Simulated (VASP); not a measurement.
The system is Al3InN4.

```
CELL_PARAMETERS angstrom
-2.45984 2.45984 4.84603
2.45984 -2.45984 4.84603
2.45984 2.45984 -4.84603
ATOMIC_POSITIONS crystal
Al 0.25000 0.75000 0.50000
Al 0.75000 0.25000 0.50000
Al 0.00000 0.00000 0.00000
In 0.50000 0.50000 0.00000
N 0.50000 0.00000 0.50000
N 0.00000 0.50000 0.50000
N 0.74768 0.74768 0.00000
N 0.25232 0.25232 0.00000
```

The cell was built by a generator and needn't be a form met in nature.

* Program: VASP 6.6.1
* Task: relaxation of cell and atoms
* Functional: PBE
* Potentials or basis: VASP PAW PBE potentials, release 64 (Al, In_d, N)
* Cutoff: 520 eV
* k mesh: 4 × 4 × 4
* Occupations: gaussian, width 0.15 eV
* Spin: no spin polarisation

At the start: pressure -35.6 GPa; volume 14.66 Å³/atom.

Task: How do energy, volume and symmetry change on relaxing?

Result: Over 9 steps the energy falls by 846.8 meV/atom and the volume is 9.74 Å³/atom (-33.5 %); space group I4/mmm (No. 139, to 0.05 Å).

The path:
```
step  energy change (eV)  largest force (eV/Å)  pressure (GPa)  volume (Å³)
   1              0.0000                1.0306          -35.57       117.29
   2             -5.7482                3.2509           31.12        70.26
   3             -6.4045                2.6487            1.80        78.26
   4             -6.3988                2.6170           -1.22        78.94
   5             -6.7636                0.3433            0.37        77.74
   6             -6.7684                0.0602            0.99        77.59
   7             -6.7731                0.0269           -0.77        78.23
   8             -6.7731                0.0197           -0.72        78.20
   9             -6.7745                0.0400            0.11        77.95
```

Final structure:
```
Al In N
1.0
    -2.15070    2.15070    4.21305
     2.15070   -2.15070    4.21305
     2.15070    2.15070   -4.21305
Al In N
3 1 4
Direct
  0.25000 0.75000 0.50000
  0.75000 0.25000 0.50000
  0.00000 0.00000 0.00000
  0.50000 0.50000 0.00000
  0.50000 0.00000 0.50000
  0.00000 0.50000 0.50000
  0.76819 0.76819 0.00000
  0.23181 0.23181 0.00000
```

Caveat: the k mesh is coarse (spacing up to 0.45 Å⁻¹), so the values aren't converged; the volume moved by over 15 % at a fixed basis, so the end points are rough; the relaxation stopped at a loose force limit of 0.08 eV/Å, so its end isn't a converged minimum.

Timing: the PBE cell relaxation behind this (8 atoms in its input) needed 3.1 min on one MPI rank of Intel Xeon Platinum 8259CL (Skylake/Cascade Lake). Launch command: `mpirun -np 1 vasp_std > vasp.out`. The host was shared with other jobs.
